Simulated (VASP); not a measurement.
# NaAcTe2 (R-3m) in VASP: notebook, part 2 of 3

VASP 6.6.1. The steps go on from the part before.

## (4) Single point, PBE

This run uses another cell than the first one, of 49.71 Å³/atom, 1.322 times its volume.

The input, INCAR:

```
PREC     = Accurate       # precision mode
ENCUT    = 520            # plane-wave cutoff, eV
EDIFF    = 1E-6           # SCF threshold, eV
ISMEAR   = 0              # smearing method
SIGMA    = 0.05           # smearing width, eV
LREAL    = False          # projectors in reciprocal space
LASPH    = True           # aspherical terms in the spheres
NELM     = 80             # most SCF steps
ALGO     = Normal         # electronic algorithm
ISIF     = 2              # what is computed and relaxed
LWAVE    = False          # write WAVECAR
LCHARG   = False          # write CHGCAR
GGA      = PE             # functional
NBANDS   = 23             # bands
```

The input, KPOINTS:

```
Automatic mesh
0
Gamma
  4 4 4
```

The input, POSCAR:

```
NaAcTe2
1.0
    2.5098706205      1.4490744783      9.1117881137
   -2.5098706205      1.4490744783      9.1117881137
    0.0000000000     -2.8981489568      9.1117881137
Na Ac Te
1 1 2
Direct
    0.5000000000      0.5000000000      0.5000000000
    0.0000000000      0.0000000000      0.0000000000
    0.2667000000      0.2667000000      0.2667000000
    0.7333000000      0.7333000000      0.7333000000
```

Potentials or basis: VASP PAW PBE potentials, release 64 (Na_pv, Ac, Te).

On the command line:

```
> cat potpaw_PBE.64/Na_pv/POTCAR potpaw_PBE.64/Ac/POTCAR potpaw_PBE.64/Te/POTCAR > POTCAR
> mpirun -np 1 vasp_std > vasp.out
```

OUTCAR:

```text
PREC = Accurate
   ENCUT = 520
   EDIFF = 1E-6
   ISMEAR = 0
   LREAL = False
   LASPH = True
   NELM = 80
   ISIF = 2
   GGA = PE

 ion  position               nearest neighbor table
   1  0.500  0.500  0.500-
   2  0.000  0.000  0.000-   4 3.42   4 3.42   3 3.42   3 3.42   4 3.42   3 3.42
   3  0.267  0.267  0.267-   2 3.42   2 3.42   2 3.42
   4  0.733  0.733  0.733-   2 3.42   2 3.42   2 3.42

  LATTYP: Found a trigonal (rhomboedric) cell.
 ALAT       =     9.5615872116
 COS(alpha) =     0.8621925539

  Lattice vectors:

 A1 = (   2.5098706205,   1.4490744783,   9.1117881137)
 A2 = (  -2.5098706205,   1.4490744783,   9.1117881137)
 A3 = (   0.0000000000,  -2.8981489568,   9.1117881137)

Analysis of symmetry for initial positions (statically):
=====================================================================
 Subroutine PRICEL returns:
 Original cell was already a primitive cell.

 Routine SETGRP: Setting up the symmetry group for a
 trigonal (rhombohedral) supercell.

 Subroutine GETGRP returns: Found 12 space group operations
 (whereof 12 operations were pure point group operations)
 out of a pool of 12 trial point group operations.

The static configuration has the point symmetry D_3d.

Analysis of symmetry for dynamics (positions and initial velocities):
=====================================================================
 Subroutine PRICEL returns:
 Original cell was already a primitive cell.

 Routine SETGRP: Setting up the symmetry group for a
 trigonal (rhombohedral) supercell.

 Subroutine GETGRP returns: Found 12 space group operations
 (whereof 12 operations were pure point group operations)
 out of a pool of 12 trial point group operations.

The dynamic configuration has the point symmetry D_3d.

 Subroutine INISYM returns: Found 12 space group operations
 (whereof 12 operations are pure point group operations),
 and found     1 'primitive' translations

----------------------------------------------------------------------------------------

                                     Primitive cell

  volume of cell :     198.8369

  direct lattice vectors                    reciprocal lattice vectors
     2.509870621  1.449074478  9.111788114     0.199213456  0.115015942  0.036582648
    -2.509870621  1.449074478  9.111788114    -0.199213456  0.115015942  0.036582648
     0.000000000 -2.898148957  9.111788114     0.000000000 -0.230031885  0.036582648

  length of vectors
     9.561587212  9.561587212  9.561587212     0.232922644  0.232922644  0.232922644

  position of ions in fractional coordinates (direct lattice)
     0.500000000  0.500000000  0.500000000
     0.000000000  0.000000000  0.000000000
     0.266700000  0.266700000  0.266700000
     0.733300000  0.733300000  0.733300000

  ion indices of the primitive-cell ions
   primitive index   ion index
                 1           1
                 2           2
                 3           3
                 4           4

----------------------------------------------------------------------------------------

 KPOINTS: Automatic mesh

Automatic generation of k-mesh.
[... 24 lines left out ...]
  0.250000  0.000000  0.000000      6.000000
  0.500000  0.000000  0.000000      3.000000
  0.250000  0.250000  0.000000      6.000000
  0.500000  0.250000  0.000000     12.000000
 -0.250000  0.250000  0.000000      6.000000
  0.500000  0.500000  0.000000      3.000000
  0.250000  0.250000  0.250000      2.000000
  0.500000  0.250000  0.250000      6.000000
 -0.250000  0.250000  0.250000      6.000000
  0.500000  0.500000  0.250000      6.000000
 -0.250000  0.500000  0.250000      6.000000
  0.500000  0.500000  0.500000      1.000000
   k-points           NKPTS =     13   k-points in BZ     NKDIM =     13   number of bands    NBANDS=     23
   number of dos      NEDOS =    301   number of ions     NIONS =      4
   total plane-waves  NPLWV = 373248
   dimension x,y,z NGX =    72 NGY =   72 NGZ =   72
   dimension x,y,z NGXF=   144 NGYF=  144 NGZF=  144
   ions per type =               1   1   2
   NGX,Y,Z   is equivalent  to a cutoff of  12.52, 12.52, 12.52 a.u.
   NGXF,Y,Z  is equivalent  to a cutoff of  25.04, 25.04, 25.04 a.u.
 SYSTEM =  unknown system
   PREC   = accura    normal or accurate (medium, high low for compatibility)
   ISTART =      0    job   : 0-new  1-cont  2-samecut
   ICHARG =      2    charge: 1-file 2-atom 10-const
   ISPIN  =      1    spin polarized calculation?
   LNONCOLLINEAR =      F non collinear calculations
   LSORBIT =      F    spin-orbit coupling
   LASPH  =      T    aspherical Exc in radial PAW
   ENCUT  =  520.0 eV  38.22 Ry    6.18 a.u.  17.78 17.78 17.78*2*pi/ulx,y,z
   NELM   =     80;   NELMIN=  2; NELMDL= -5     # of ELM steps
   EDIFF  = 0.1E-05   stopping-criterion for ELM
   LREAL  =      F    real-space projection
   EDIFFG = 0.1E-04   stopping-criterion for IOM
   NSW    =      0    number of steps for IOM
   IBRION =     -1    ionic relax: 0-MD 1-quasi-New 2-CG
   NFREE  =      0    steps in history (QN), initial steepest desc. (CG)
   ISIF   =      2    stress and relaxation
   ISYM   =      2    0-nonsym 1-usesym 2-fastsym
   POTIM  = 0.5000    time-step for ionic-motion
   TEBEG  =    0.0;   TEEND  =   0.0 temperature during run
   PSTRESS=    0.0 pullay stress
   NELECT =      30.0000    total number of electrons
   NUPDOWN=      -1.0000    fix difference up-down
   EMIN   =  10.00;   EMAX   =-10.00  energy-range for DOS
   EFERMI =   0.00;   METHOD = LEGACY
   ISMEAR =     0;   SIGMA  =   0.05  broadening in eV -4-tet -1-fermi 0-gaus
   EFERMI_NEDOS =   21; number of points for ismear=-14 and -15
   IALGO  =     38    algorithm
   IMIX   =      4    mixing-type and parameters
     AMIX     =   0.40;   BMIX     =  1.00
     AMIX_MAG =   1.60;   BMIX_MAG =  1.00
  volume/ion in A,a.u.               =      49.71       335.45
  Fermi-wavevector in a.u.,A,eV,Ry     =   0.871531  1.646955 10.334532  0.759567
  Thomas-Fermi vector in A             =   1.990652
   LORBIT       =      0    0 simple, 1 ext, 2 COOP (PROOUT), +10 PAW based schemes
   GGA     = PE    functional components
   LHFCALC =     F    Hartree Fock is set to
   AEXX    =    0.0000 exact exchange contribution
   IVDW    =     0    specifies the selected vdW correction
   LEPSILON=     F    determine dielectric tensor
   LRPA    =     F    only Hartree local field effects (RPA)
 non-spin polarized calculation
 Gauss-broadening in eV      SIGMA  =   0.05
  energy-cutoff  :      520.00
  volume of cell :      198.84
 maximum number of plane-waves:      5374
   NGX = 35   NGY = 35   NGZ = 35

 number of electron      29.9999998 magnetization

 Free energy of the ion-electron system (eV)
  ---------------------------------------------------
  ext. energy  EPLUGINS =         0.00000000
  ---------------------------------------------------
  free energy    TOTEN  =       -16.51259122 eV

  energy without entropy =      -16.51259122  energy(sigma->0) =      -16.51259122

 E-fermi :   1.7134     XC(G=0):  -7.1436

 val. band max:        1.4866452694   @ k =   0.0000   0.0000   0.0000
 cond. band min:       3.1232788220   @ k =   0.0000   0.0000   0.0000
 fundamental gap:      1.6366335525
 Fermi energy:         1.7133603690

 k-point     1 :       0.0000    0.0000    0.0000
  band No.  band energies     occupation
      1     -33.3759      2.00000
      2     -23.2912      2.00000
      3     -23.2912      2.00000
      4     -23.2667      2.00000
      5     -13.1521      2.00000
      6     -12.9865      2.00000
[... 327 lines left out ...]
     22       6.4216      0.00000
     23       6.4216      0.00000

------------------------ aborting loop because EDIFF is reached ----------------------------------------

  FORCE on cell =-STRESS in cart. coord.  units (eV):
  Direction    XX          YY          ZZ          XY          YZ          ZX
  --------------------------------------------------------------------------------------
  -------------------------------------------------------------------------------------
  Total       -3.0159771     -3.0159771     -4.2192270      0.0000000      0.0000000      0.0000000
  in kB      -24.3019831    -24.3019831    -33.9974673      0.0000000      0.0000000      0.0000000
  external PRESSURE =     -27.5338112 kB  Pullay stress =       0.0000000 kB

 VOLUME and BASIS-vectors are now :
 -----------------------------------------------------------------------------
  energy-cutoff  :      520.00
  volume of cell :      198.84
      direct lattice vectors                 reciprocal lattice vectors
     2.509870621  1.449074478  9.111788114     0.199213456  0.115015942  0.036582648
    -2.509870621  1.449074478  9.111788114    -0.199213456  0.115015942  0.036582648
     0.000000000 -2.898148957  9.111788114     0.000000000 -0.230031885  0.036582648

 POSITION                                       TOTAL-FORCE (eV/Angst)
 -----------------------------------------------------------------------------------
      0.00000     -0.00000     13.66768        -0.000000      0.000000     -0.000000
      0.00000      0.00000      0.00000         0.000000     -0.000000      0.000000
      0.00000     -0.00000      7.29034        -0.000000      0.000000     -0.198308
      0.00000     -0.00000     20.04502        -0.000000     -0.000000      0.198308
 -----------------------------------------------------------------------------------
    total drift:                                0.000000      0.000000      0.000000

  FREE ENERGIE OF THE ION-ELECTRON SYSTEM (eV)
  ---------------------------------------------------
  free  energy   TOTEN  =       -16.5125912198 eV

  energy  without entropy=      -16.5125912198  energy(sigma->0) =      -16.51259122
```

It took 2.8 min on 1 thread of Intel Xeon 6975P-C (Granite Rapids), shared host; peak memory 0.71 GiB.

What came out:

| Quantity | Value |
| --- | --- |
| Free energy | -16.5126 eV |
| Pressure | -2.8 GPa |
| Largest force | 0.198 eV/Å |
| Band gap on the k mesh | 1.64 eV, direct |

Forces in eV/Å, atoms in the order of the input:
```
Na   0.000  0.000  0.000
Ac   0.000  0.000  0.000
Te   0.000  0.000 -0.198
Te   0.000  0.000  0.198
```

Caveat: spin-orbit coupling is left out, which moves the levels of the heavy elements.

(Part 2 of 3 ends here.)
